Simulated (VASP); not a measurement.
VASP runs on FeS$_{2}$ (space group Pnnm) share one base input (PBE GGA, plane waves, VASP's PBE PAW potentials (set 64)) and change the settings named in each case.

INCAR:
```
ALGO = Normal
EDIFF = 1E-6
ENCUT = 300
GGA = PE
ISIF = 2
ISMEAR = 0
LASPH = T
LCHARG = F
LMAXMIX = 4
LREAL = F
LWAVE = F
NELM = 100
PREC = Accurate
SIGMA = 0.01
SYSTEM = FeS2
```

KPOINTS:
```
Automatic mesh
0
G
7 6 9
```

File POSCAR:
```
FeS2
5.4817950
  0.8200863038   0.0000000000   0.0000000000
  0.0000000000   1.0000000000   0.0000000000
  0.0000000000   0.0000000000   0.6259022820
Fe S
2 4
Cartesian
  0.4100431519   0.5000000000   0.3129511410
  0.0000000000   0.0000000000   0.0000000000
  0.2456896558   0.8781800000   0.3129511410
  0.5743966481   0.1218200000   0.3129511410
  0.6557328077   0.6218200000   0.0000000000
  0.1643534962   0.3781800000   0.0000000000
```

POTCAR, in this order: Fe S (PBE.64 set). Program: vasp_std.

```tsv
change	pressure (GPa)
base run	-5.71
NBANDS = 28	-5.74
KPOINTS 5×4×7 Γ-centred mesh shifted by (0.5, 0.5, 0.5)	…
ISMEAR = -1, ISPIN = 2, another spin-polarised start, SIGMA = 0.02	-5.72
ENCUT = 390	-5.49
EDIFF = 1E-03	-5.28
```

Problem. Complete the blanks.

Solution. 
- KPOINTS 5×4×7 Γ-centred mesh shifted by (0.5, 0.5, 0.5), pressure (GPa): -5.71

Energies of different potentials or functionals have different zeros.

The structure comes from a computed database's FeS2 entry; how it stands against other phases isn't given here. The cell was not relaxed at this level, its lattice was scaled by up to 2.5 %. Only the ISPIN = 2 case is spin-polarised; it started from parallel moments of 4 μB on the two Fe atoms.
